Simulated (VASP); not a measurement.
# ErSi2Ni2 (a cell with a defect) in VASP: single point with PBE+U

Aim: the single point of ErSi2Ni2 (a cell with a defect) with PBE+U.

Program: VASP 6.6.1. These are calculated values, not measurements. Logs are shortened: lines on timing, memory, paths and dates and some standing lists are left out, and cuts for length are marked.

## (1) The structure

The cell holds a defect, 5 atoms: a = 3.801 Å, b = 3.624 Å, c = 5.741 Å, α = 67.72°, β = 71.14°, γ = 88.95°.

The cell was built by a generator and needn't be a form met in nature.

## (2) Single point, PBE+U, collinear spin, typed start

The input, INCAR:

```
  PREC = Accurate
  ENCUT = 520
  EDIFF = 1E-6
  ISMEAR = -1
  SIGMA = 0.1
  LREAL = F
  LASPH = T
  NELM = 150
  ALGO = Normal
  ISIF = 2
  LWAVE = F
  LCHARG = F
  ISPIN = 2
  MAGMOM = 2 2 0 0 3
  LORBIT = 11
  LMAXMIX = 6
  LDAU = T
  LDAUTYPE = 2
  LDAUL = 2 -1 3
  LDAUU = 6.28 0 3.9
  LDAUJ = 0 0 0
  LDAUPRINT = 1
  GGA = PE
  NBANDS = 37
```

The input, KPOINTS:

```
Automatic mesh
0
Gamma
  5 5 4
  0.5 0 0
```

The input, POSCAR:

```
ErSi2Ni2
1.0
    0.0344410000      3.8008360000      0.0305150000
    3.6211990000      0.0344410000     -0.1245800000
    1.9865310000      1.8787640000     -5.0481840000
Ni Si Er
2 2 1
Direct
    0.7815801342      0.2470219135      0.4644737846
    0.6023192274      0.5663643181      0.7817551284
    0.2294972868      0.6810185802      0.5229182489
    0.3983060307      0.3472384188      0.2195334645
    1.0022083209      0.9640757694     -0.0031786264
```

Potentials or basis: VASP PAW PBE potentials, release 64 (Ni, Si, Er).

On the command line:

```
> cat potpaw_PBE.64/Ni/POTCAR potpaw_PBE.64/Si/POTCAR potpaw_PBE.64/Er/POTCAR > POTCAR
> mpirun -np 1 vasp_std > vasp.out
```

OUTCAR:

```text
PREC = Accurate
   ENCUT = 520
   EDIFF = 1E-6
   ISMEAR = -1
   LREAL = F
   LASPH = T
   NELM = 150
   ISIF = 2
   ISPIN = 2
   LORBIT = 11
   GGA = PE

 ion  position               nearest neighbor table
   1  0.782  0.247  0.464-   4 2.26   4 2.27   2 2.39   2 2.43   3 2.52   3 2.61   3 2.63   3 2.81
                             5 2.83   5 3.09   5 3.22   5 3.32
   2  0.602  0.566  0.782-   4 2.19   3 2.29   3 2.31   1 2.39   1 2.43   5 2.77   5 2.79   5 2.87
                             5 2.92
   3  0.229  0.681  0.523-   2 2.29   2 2.31   4 2.33   4 2.40   1 2.52   1 2.61   1 2.63   1 2.81
                             5 2.85   5 3.12   5 3.20   5 3.29
   4  0.398  0.347  0.220-   2 2.19   1 2.26   1 2.27   3 2.33   3 2.40   5 2.80   5 2.83   5 2.86
                             5 2.91
   5  0.002  0.964  0.997-   2 2.77   2 2.79   4 2.80   1 2.83   4 2.83   3 2.85   4 2.86   2 2.87
                             4 2.91   2 2.92   1 3.09   3 3.12   3 3.20   1 3.22   3 3.29   1 3.32

  LATTYP: Found a triclinic cell.
 ALAT       =     3.6235050099
 B/A-ratio  =     1.4624613296
 C/A-ratio  =     1.5925075886
 COS(alpha) =     0.0079200555
 COS(beta)  =     0.3651684662
 COS(gamma) =     0.6968931928

  Lattice vectors:

 A1 = (  -3.6211990000,  -0.0344410000,   0.1245800000)
 A2 = (  -3.6556400000,  -3.8352770000,   0.0940650000)
 A3 = (  -1.9520900000,   1.9220720000,   5.0786990000)

Analysis of symmetry for initial positions (statically):
=====================================================================
 Subroutine PRICEL returns:
 Original cell was already a primitive cell.

 Routine SETGRP: Setting up the symmetry group for a
 triclinic supercell.

 Subroutine GETGRP returns: Found  1 space group operations
 (whereof  1 operations were pure point group operations)
 out of a pool of  2 trial point group operations.

The static configuration has the point symmetry C_1 .

Analysis of symmetry for dynamics (positions and initial velocities):
=====================================================================
 Subroutine PRICEL returns:
[... 273 lines left out ...]
  o =  0.9952  v = -0.3994  0.1037 -0.5862 -0.1333 -0.2816  0.3187 -0.5361  0.0000  0.0000  0.0000  0.0000  0.0000  0.0000  0.0000      0.0000  0.0000  0.0000  0.0000  0.0000  0.0000  0.0000  0.0000  0.0000  0.0000  0.0000  0.0000  0.0000  0.0000
  o =  0.9955  v = -0.2258 -0.3574 -0.1180  0.4902  0.0016 -0.6889 -0.3040  0.0000  0.0000  0.0000  0.0000  0.0000  0.0000  0.0000      0.0000  0.0000  0.0000  0.0000  0.0000  0.0000  0.0000  0.0000  0.0000  0.0000  0.0000  0.0000  0.0000  0.0000
  o =  0.9958  v = -0.4358  0.0524  0.7678 -0.0682 -0.3786  0.0494 -0.2596  0.0000  0.0000  0.0000  0.0000  0.0000  0.0000  0.0000      0.0000  0.0000  0.0000  0.0000  0.0000  0.0000  0.0000  0.0000  0.0000  0.0000  0.0000  0.0000  0.0000  0.0000

 number of electron      49.9999998 magnetization       3.0522643

 Free energy of the ion-electron system (eV)
  ---------------------------------------------------
  ext. energy  EPLUGINS =         0.00000000
  ---------------------------------------------------
  free energy    TOTEN  =       -21.81259260 eV

  energy without entropy =      -21.72651074  energy(sigma->0) =      -21.76955167

 E-fermi :   8.0871     XC(G=0): -12.1970

 val. band max:        8.0801066352   @ k =   0.3000   0.0000   0.2500
 cond. band min:       8.0881746341   @ k =   0.5000   0.4000   0.5000
 fundamental gap:      0.0080679988
 Fermi energy:         8.0871418702

 spin component 1

 k-point     1 :       0.1000   -0.0000   -0.0000
  band No.  band energies     occupation
      1     -42.3502      1.00000
      2     -16.2346      1.00000
      3     -16.1426      1.00000
      4     -16.0441      1.00000
      5      -3.6407      1.00000
      6       1.1118      1.00000
[... 1913 lines left out ...]
     36      16.2119      0.00000
     37      16.9935      0.00000

 [... further k-points ...]

------------------------ aborting loop because EDIFF is reached ----------------------------------------

  FORCE on cell =-STRESS in cart. coord.  units (eV):
  Direction    XX          YY          ZZ          XY          YZ          ZX
  --------------------------------------------------------------------------------------
  -------------------------------------------------------------------------------------
  Total        5.4165491      1.7979960      3.7794653     -0.2592087     -0.0486128      2.4794073
  in kB      126.2329876     41.9023987     88.0806541     -6.0408747     -1.1329246     57.7827284
  external PRESSURE =      85.4053468 kB  Pullay stress =       0.0000000 kB

 VOLUME and BASIS-vectors are now :
 -----------------------------------------------------------------------------
  energy-cutoff  :      520.00
  volume of cell :       68.75
      direct lattice vectors                 reciprocal lattice vectors
     0.034441000  3.800836000  0.030515000     0.000875544  0.262305561  0.097965831
     3.621199000  0.034441000 -0.124580000     0.279930105 -0.003410766  0.108887039
     1.986531000  1.878764000 -5.048184000    -0.006902873  0.001669742 -0.200185992

 POSITION                                       TOTAL-FORCE (eV/Angst)
 -----------------------------------------------------------------------------------
      1.84413      3.85180     -2.35167         0.011948      0.025109     -0.026764
      3.62464      3.77756     -3.99862        -0.013760      0.015564      0.117179
      3.51280      1.87818     -2.71763        -0.019213     -0.039526     -0.189377
      1.70725      1.93831     -1.13935         0.003160     -0.008167      0.013151
      5.47140      1.91439     -5.15217         0.017865      0.007021      0.085811
 -----------------------------------------------------------------------------------
    total drift:                               -0.000162      0.001513     -0.000380

  FREE ENERGIE OF THE ION-ELECTRON SYSTEM (eV)
  ---------------------------------------------------
  free  energy   TOTEN  =       -21.8125925985 eV

  energy  without entropy=      -21.7265107428  energy(sigma->0) =      -21.76955167

 total charge

# of ion       s       p       d       f       tot
--------------------------------------------------
    1        0.467   0.496   8.812   0.000   9.775
    2        0.534   0.531   8.832   0.000   9.897
    3        0.745   0.899   0.000   0.000   1.645
    4        0.763   0.991   0.000   0.000   1.754
    5        2.094   5.815   0.637  10.995  19.542
--------------------------------------------------
tot          4.603   8.733  18.281  10.995  42.612

 magnetization (x)

# of ion       s       p       d       f       tot
--------------------------------------------------
    1        0.000   0.004   0.005   0.000   0.010
    2       -0.001   0.008   0.014   0.000   0.021
    3       -0.001  -0.001   0.000   0.000  -0.002
    4       -0.002   0.000   0.000   0.000  -0.001
    5        0.003  -0.019   0.048   2.917   2.949
--------------------------------------------------
tot          0.000  -0.007   0.067   2.917   2.976
```

stdout:

```text
POSCAR found type information on POSCAR NiSiEr
 POSCAR found :  3 types and       5 ions
 scaLAPACK will be used
 LDA part: xc-table for (Slater+PW92), standard interpolation
 POSCAR, INCAR and KPOINTS ok, starting setup
 FFT: planning ... GRIDC
 FFT: planning ... GRID_SOFT
 FFT: planning ... GRID
 WAVECAR not read
 entering main loop
```

Run time: 32 min. Hardware: 1 thread of Intel Xeon Platinum 8488C (Sapphire Rapids), shared host; peak memory 0.39 GiB.

What came out:

- Free energy: -21.8126 eV
- Pressure: 8.5 GPa
- Largest force: 0.194 eV/Å
- Band gap on the k mesh: none (metal or under the smearing width)
- Net moment: 3.05 μB per cell
- Site moments: Ni +0.01, +0.02; Si -0.00; Er +2.95 μB
- Valence electrons inside the program's atomic spheres: Ni 9.78, 9.90; Si 1.65, 1.75; Er 19.54

Forces in eV/Å, atoms in the order of the input:
```
Ni   0.012  0.025 -0.027
Ni  -0.014  0.016  0.117
Si  -0.019 -0.040 -0.189
Si   0.003 -0.008  0.013
Er   0.018  0.007  0.086
```

Eigenvalues of the final occupation matrices:
| site | spin | trace | eigenvalues |
| --- | --- | --- | --- |
| site 1 d | 1 | 4.43 | 0.87 0.88 0.89 0.89 0.90 |
| site 1 d | 2 | 4.42 | 0.86 0.88 0.88 0.89 0.90 |
| site 2 d | 1 | 4.44 | 0.87 0.88 0.88 0.90 0.91 |
| site 2 d | 2 | 4.43 | 0.87 0.87 0.88 0.90 0.91 |
| site 5 f | 1 | 6.96 | 0.99 0.99 0.99 0.99 1.00 1.00 1.00 |
| site 5 f | 2 | 4.04 | 0.01 0.03 0.03 0.99 0.99 0.99 0.99 |

Caveat: the k mesh is coarse (spacing up to 0.38 Å⁻¹), so the values aren't converged; the magnetic or orbital state may not be the lowest; spin-orbit coupling is left out, which moves the levels of the heavy elements. The state reached can hang on the start; a lower one may exist.
